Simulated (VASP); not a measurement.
# Molecules on rock-salt CaO(001)

Do small molecules bind whole or split on this face, and how strongly? Model: rock-salt CaO(001), 2 x 2, four layers.

Method: PBE with D3(BJ); plane waves and PAW (Ca_sv, O), in the first sound run; inputs show where later runs differ, in VASP 6.6.1.

Most raw output is cut from this account.

**1. The structure**

The cell holds 32 atoms: 16 Ca and 16 O. Cell: a = 6.817 Å, b = 6.817 Å, c = 21.230 Å, α = 90.0°, β = 90.0°, γ = 90.0°. It derives from CaO. Vacuum lies along c.

**2. Relax the state, PBE**

State “clean”: the free atoms relax, with the lowest layers held.

Level: PBE with D3(BJ); plane waves and PAW (Ca_sv, O).

File INCAR:

```
SYSTEM = CaO
PREC = Normal
ENCUT = 400
EDIFF = 1E-05
NELM = 120
ISMEAR = 0
SIGMA = 0.05
LREAL = Auto
ALGO = Fast
GGA = PE
IVDW = 12
NBANDS = 152
LASPH = .TRUE.
LORBIT = 11
LWAVE = .FALSE.
LCHARG = .FALSE.
NCORE = 4
IBRION = 2
NSW = 90
ISIF = 2
EDIFFG = -0.04
POTIM = 0.4
MAXMIX = 40
IDIPOL = 3
LDIPOL = .TRUE.
DIPOL = 0.5 0.5 0.5
ISYM = 0
```

File POSCAR:

```
CaO
1.0
    6.8165093700      0.0000000000      0.0000000000
    0.0000000000      6.8165093700      0.0000000000
    0.0000000000      0.0000000000     21.2300000000
Ca O
16 16
Selective dynamics
Direct
    0.0000000000      0.0000000000      0.3297220910  F F F
    0.0000000000      0.0000000000      0.5567593030  T T T
    0.0000000000      0.5000000000      0.3297220910  F F F
    0.0000000000      0.5000000000      0.5567593030  T T T
    0.5000000000      0.0000000000      0.3297220910  F F F
    0.5000000000      0.0000000000      0.5567593030  T T T
    0.5000000000      0.5000000000      0.3297220910  F F F
    0.5000000000      0.5000000000      0.5567593030  T T T
[... 20 atom lines left out ...]
    0.5000000000      0.0000000000      0.4432406970  F F F
    0.5000000000      0.0000000000      0.6702779090  T T T
    0.5000000000      0.5000000000      0.4432406970  F F F
    0.5000000000      0.5000000000      0.6702779090  T T T
```

File KPOINTS:

```
Automatic mesh
0
Monkhorst-Pack
2 2 1
0 0 0
```

PAW data sets: Ca_sv and O (PBE family, release 64).

Command:

```bash
mpirun -np 4 vasp_std
```

Run time: 3.2 min. Hardware: 4 MPI ranks of Intel Xeon 6975P-C (Granite Rapids), shared host; peak memory 0.97 GiB.

Numbers from this step:

- energy(sigma→0) of the program: -208.1486 eV
- ionic steps: 10

**3. Potential of the state, PBE**

State “clean”: a tighter run that also writes the potential.

This step took 2 runs, the first refused by the program; the last is shown.

Level: PBE with D3(BJ); plane waves and PAW (Ca_sv, O).

File INCAR:

```
SYSTEM = CaO
PREC = Normal
ENCUT = 400
EDIFF = 1E-06
NELM = 120
ISMEAR = 0
SIGMA = 0.05
LREAL = Auto
ALGO = Fast
GGA = PE
IVDW = 12
NBANDS = 152
LASPH = .TRUE.
LORBIT = 11
LWAVE = .FALSE.
LCHARG = .TRUE.
NCORE = 4
IDIPOL = 3
LDIPOL = .TRUE.
DIPOL = 0.5 0.5 0.499
LVHAR = .TRUE.
LVACPOTAV = .TRUE.
NEDOS = 1500
SYMPREC = 1E-04
```

File POSCAR:

```
CaO
1.0
    6.8165093700      0.0000000000      0.0000000000
    0.0000000000      6.8165093700      0.0000000000
    0.0000000000      0.0000000000     21.2300000000
Ca O
16 16
Selective dynamics
Direct
    0.0000000000      0.0000000000      0.3297220910  F F F
    0.0000006923      0.9999972953      0.5560422774  T T T
    0.0000000000      0.5000000000      0.3297220910  F F F
    0.9999998617      0.5000006582      0.5560421561  T T T
    0.5000000000      0.0000000000      0.3297220910  F F F
    0.5000009029      0.0000001992      0.5560418832  T T T
    0.5000000000      0.5000000000      0.3297220910  F F F
    0.4999984459      0.5000005101      0.5560424628  T T T
[... 20 atom lines left out ...]
    0.5000000000      0.0000000000      0.4432406970  F F F
    0.5000027832      0.9999986135      0.6666814073  T T T
    0.5000000000      0.5000000000      0.4432406970  F F F
    0.4999991249      0.5000032422      0.6666838156  T T T
```

KPOINTS is that of step 2.

Command:

```bash
mpirun -np 4 vasp_std
```

Wall time 36 s (4 MPI ranks); peak memory 0.88 GiB.

Numbers from this step:

```
energy(sigma→0) of the program : -208.1482 eV
```

**4. Relax the state, PBE**

State “HF, split”: the free atoms relax, with the lowest layers held.

Level: PBE with D3(BJ); plane waves and PAW (Ca_sv, O, F, H).

System, named by how it was started: HF split on rock-salt CaO(001), 2 x 2, four layers. The cell holds 34 atoms: 16 Ca, 16 O, 1 F and 1 H. Its edges and angles: a = 6.817 Å, b = 6.817 Å, c = 23.480 Å, α = 90.0°, β = 90.0°, γ = 90.0°. It derives from CaO. Vacuum lies along c.

File INCAR:

```
SYSTEM = Ca16HO16F
PREC = Normal
ENCUT = 400
EDIFF = 1E-05
NELM = 120
ISMEAR = 0
SIGMA = 0.05
LREAL = Auto
ALGO = Fast
GGA = PE
IVDW = 12
NBANDS = 156
LASPH = .TRUE.
LORBIT = 11
LWAVE = .FALSE.
LCHARG = .FALSE.
NCORE = 4
IBRION = 2
NSW = 90
ISIF = 2
EDIFFG = -0.04
POTIM = 0.4
MAXMIX = 40
IDIPOL = 3
LDIPOL = .TRUE.
DIPOL = 0.5 0.5 0.465
ISYM = 0
```

File POSCAR:

```
Ca16HO16F
1.0
    6.8165093700      0.0000000000      0.0000000000
    0.0000000000      6.8165093700      0.0000000000
    0.0000000000      0.0000000000     23.4800000000
Ca O F H
16 16 1 1
Selective dynamics
Direct
    0.0000000000      0.0000000000      0.2981260650  F F F
    0.0000000000      0.0000000000      0.5034071550  T T T
    0.0000000000      0.5000000000      0.2981260650  F F F
    0.0000000000      0.5000000000      0.5034071550  T T T
    0.5000000000      0.0000000000      0.2981260650  F F F
    0.5000000000      0.0000000000      0.5034071550  T T T
    0.5000000000      0.5000000000      0.2981260650  F F F
    0.5000000000      0.5000000000      0.5034071550  T T T
[... 22 atom lines left out ...]
    0.5000000000      0.5000000000      0.4007666100  F F F
    0.5000000000      0.5000000000      0.6060477000  T T T
    0.2500000000      0.2500000000      0.7018739350  T T T
    0.0515435400      0.0515435400      0.6420228080  T T T
```

KPOINTS is that of step 3.

Potentials, in the order of the species: Ca_sv, O, F and H (PBE family, release 64).

Command:

```bash
mpirun -np 4 vasp_std
```

Run time: 18 min. Hardware: 4 MPI ranks; peak memory 1.1 GiB.

Read from the output:

| Property | Result |
| --- | --- |
| energy(sigma→0) of the program | -217.7219 eV |
| ionic steps | 48 |

**5. Potential of the state, PBE**

State “HF, split”: a tighter run that also writes the potential.

Level: PBE with D3(BJ); plane waves and PAW (Ca_sv, O, F, H).

File INCAR:

```
SYSTEM = Ca16HO16F
PREC = Normal
ENCUT = 400
EDIFF = 1E-06
NELM = 120
ISMEAR = 0
SIGMA = 0.05
LREAL = Auto
ALGO = Fast
GGA = PE
IVDW = 12
NBANDS = 156
LASPH = .TRUE.
LORBIT = 11
LWAVE = .FALSE.
LCHARG = .TRUE.
NCORE = 4
IDIPOL = 3
LDIPOL = .TRUE.
DIPOL = 0.5 0.5 0.464
LVHAR = .TRUE.
LVACPOTAV = .TRUE.
NEDOS = 1500
```

File POSCAR:

```
Ca16HO16F
1.0
    6.8165093700      0.0000000000      0.0000000000
    0.0000000000      6.8165093700      0.0000000000
    0.0000000000      0.0000000000     23.4800000000
Ca O F H
16 16 1 1
Selective dynamics
Direct
    0.0000000000      0.0000000000      0.2981260650  F F F
    0.0027600344      0.0027608405      0.5013305901  T T T
    0.0000000000      0.5000000000      0.2981260650  F F F
    0.0038435251      0.5005111041      0.5031457920  T T T
    0.5000000000      0.0000000000      0.2981260650  F F F
    0.5005114628      0.0038442650      0.5031459043  T T T
    0.5000000000      0.5000000000      0.2981260650  F F F
    0.5002440650      0.5002440715      0.5019250516  T T T
[... 22 atom lines left out ...]
    0.5000000000      0.5000000000      0.4007666100  F F F
    0.5033021928      0.5033027553      0.6025458900  T T T
    0.1273126762      0.1273065022      0.6880622193  T T T
    0.0320936003      0.0320926395      0.6422845793  T T T
```

KPOINTS is that of step 4.

Command:

```bash
mpirun -np 4 vasp_std
```

The job ended after 68 s (4 MPI ranks; peak memory 0.98 GiB).

Read from the output:

```
energy(sigma→0) of the program : -217.7219 eV
```

**6. Free molecule: HF, PBE**

Each gas relaxes alone in a box.

Level: PBE with D3(BJ); plane waves and PAW (F, H).

System, named by how it was started: HF. The cell holds 2 atoms: 1 F and 1 H. Cell: a = 10.000 Å, b = 10.500 Å, c = 12.000 Å, α = 90.0°, β = 90.0°, γ = 90.0°. Vacuum lies along a, b and c.

File INCAR:

```
SYSTEM = HF
PREC = Normal
ENCUT = 400
EDIFF = 1E-05
NELM = 120
ISMEAR = 0
SIGMA = 0.01
LREAL = Auto
ALGO = Normal
GGA = PE
IVDW = 12
NBANDS = 10
LASPH = .TRUE.
LORBIT = 11
LWAVE = .FALSE.
LCHARG = .FALSE.
NCORE = 3
IBRION = 2
NSW = 60
ISIF = 2
EDIFFG = -0.03
POTIM = 0.4
MAXMIX = 40
ISYM = 0
```

File POSCAR:

```
HF
1.0
   10.0000000000      0.0000000000      0.0000000000
    0.0000000000     10.5000000000      0.0000000000
    0.0000000000      0.0000000000     12.0000000000
F H
1 1
Direct
    0.5000000000      0.5000000000      0.5389125000
    0.5000000000      0.5000000000      0.4610875000
```

File KPOINTS:

```
Automatic mesh
0
Gamma
1 1 1
0 0 0
```

PAW data sets: F and H (PBE family, release 64).

Command:

```bash
mpirun -np 3 vasp_gam
```

Elapsed: 8.4 s, on 3 MPI ranks; peak memory 0.64 GiB.

This run gave:

* energy(sigma→0) of the program: -7.9038 eV
* ionic steps: 3

**7. Other level, r2SCAN+rVV10**

The geometry is held, and the energy is taken at another level.

Level: r2SCAN with rVV10; plane waves and PAW (Ca_sv, O, F, H).

System, named by how it was started: HF split on rock-salt CaO(001), 2 x 2, four layers. The cell holds 34 atoms: 16 Ca, 16 O, 1 F and 1 H. Cell: a = 6.817 Å, b = 6.817 Å, c = 23.480 Å, α = 90.0°, β = 90.0°, γ = 90.0°. It derives from CaO. Vacuum lies along c.

File INCAR:

```
SYSTEM = Ca16HO16F
PREC = Normal
ENCUT = 400
EDIFF = 1E-05
NELM = 120
ISMEAR = 0
SIGMA = 0.05
LREAL = Auto
ALGO = Normal
METAGGA = R2SCAN
LUSE_VDW = .TRUE.
IVDW_NL = 2
BPARAM = 11.95
CPARAM = 0.0093
LASPH = .TRUE.
NBANDS = 156
LORBIT = 11
LWAVE = .FALSE.
LCHARG = .FALSE.
NCORE = 4
IDIPOL = 3
LDIPOL = .TRUE.
DIPOL = 0.5 0.5 0.464
ISYM = 0
```

File POSCAR:

```
Ca16HO16F
1.0
    6.8165093700      0.0000000000      0.0000000000
    0.0000000000      6.8165093700      0.0000000000
    0.0000000000      0.0000000000     23.4800000000
Ca O F H
16 16 1 1
Selective dynamics
Direct
    0.0000000000      0.0000000000      0.2981260650  F F F
    0.0027600344      0.0027608405      0.5013305901  T T T
    0.0000000000      0.5000000000      0.2981260650  F F F
    0.0038435251      0.5005111041      0.5031457920  T T T
    0.5000000000      0.0000000000      0.2981260650  F F F
    0.5005114628      0.0038442650      0.5031459043  T T T
    0.5000000000      0.5000000000      0.2981260650  F F F
    0.5002440650      0.5002440715      0.5019250516  T T T
[... 22 atom lines left out ...]
    0.5000000000      0.5000000000      0.4007666100  F F F
    0.5033021928      0.5033027553      0.6025458900  T T T
    0.1273126762      0.1273065022      0.6880622193  T T T
    0.0320936003      0.0320926395      0.6422845793  T T T
```

File KPOINTS:

```
Automatic mesh
0
Monkhorst-Pack
2 2 1
0 0 0
```

The projector-augmented-wave data sets are Ca_sv, O, F and H (PBE family, release 64).

Command:

```bash
mpirun -np 4 vasp_std
```

Wall time 3.4 min (4 MPI ranks); peak memory 1.6 GiB.

Read from the output:

- energy(sigma→0) of the program: -310.1966 eV

**8. The energy by hand**

For “HF, split”, from the relaxed energies at PBE+D3(BJ): [-217.722 − (-208.149) − (1) × (-7.904)] = -1.67 eV.

**9. The whole series**

The other members went through these steps as far as the tables show, with one cutoff; 44 runs are not shown, of which 9 ended short or failed. The session took 26 core hours (wall time by ranks) on a shared machine.

Adsorption energy against the free molecule; static energies, no zero-point or thermal terms; gaps and levels are left out, since the shifted mesh misses the zone centre.

```csv
state,from state,gas taken up (+) or given off (-),"energy, PBE+D3(BJ) (eV)","energy, r2SCAN+rVV10 (eV)"
clean,,,,
"H2O, whole",clean,+1 H2O,-0.85,-0.89
"H2O, split",clean,+1 H2O,-1.01,-1.10
"HF, whole",clean,+1 HF,-1.66,-1.77
"HF, split",clean,+1 HF,-1.67,-1.78
"HCl, whole",clean,+1 HCl,-1.94,-2.04
"HCl, split",clean,+1 HCl,-1.93,-2.05
"NH3, whole",clean,+1 NH3,-0.49,-0.49
"NH3, split",clean,+1 NH3,-0.59,-0.58
"H2S, whole",clean,+1 H2S,-1.17,-1.19
"H2S, split",clean,+1 H2S,-1.35,-1.39
```

A blank entry does not apply, was not run or did not finish.

```csv
state,nearest pair between the added atoms and the rest,its distance (Å),residual force where the relaxation ended short (eV/Å)
clean,,,
"H2O, whole",H-O,1.29,0.10
"H2O, split",H-O,1.05,
"HF, whole",H-O,1.04,
"HF, split",H-O,1.04,
"HCl, whole",H-O,1.02,
"HCl, split",H-O,1.02,
"NH3, whole",N-Ca,2.58,
"NH3, split",H-O,1.88,
"H2S, whole",H-O,1.03,0.07
"H2S, split",H-O,1.02,
```

**10. Summary of results**

| Item | Value |
| --- | --- |
| H2O, whole | binding -0.85 eV |
| H2O, split | binding -1.01 eV |
| HF, whole | binding -1.66 eV |
| HF, split | binding -1.67 eV |
| HCl, whole | binding -1.94 eV |
| HCl, split | binding -1.93 eV |
| NH3, whole | binding -0.49 eV |
| NH3, split | binding -0.59 eV |
| H2S, whole | binding -1.17 eV |
| H2S, split | binding -1.35 eV |

**Reading.** At PBE+D3(BJ), taking the lower tabled end of each molecule, HCl binds most strongly (-1.94 eV) and, of those with both ends, NH3 least (-0.59 eV). The split start ends lower for H2O, NH3 and H2S. For HF and HCl both starts end within 0.05 eV of each other. The names give the start; a molecule may split or join in the relaxation. HF, HCl and H2S started whole and ended with a hydrogen bound to the surface. NH3 started split and ended with no hydrogen bound to the surface. r2SCAN+rVV10 on the same geometries moves the energies by -0.11 to 0.01 eV. Relaxations that ended short were kept, and marked by their residual force, under a picked 0.12 eV/Å. Energies that differ by a few hundredths of an eV are ties at this force threshold. One start was relaxed for each state, in a small cell at high coverage; entropy of the gases, which favours steps that give off gas, is left out.

[Lines on the potential files, build, host, timing and source positions are cut from VASP's logs without a mark.]

[Logs are printed without paths, hosts, clocks, repeated set-up lines and the standing remarks that a program may print on its own settings, such as how far it seeks lower states.]

[Hosts, paths, dates, database ids (printed as entryN), source tags and the programs' standing remarks are cut or masked in the printed files.]

[In band tables of VASP the shares of atoms and orbitals are scaled to a sum of 1 inside the atoms' spheres.]
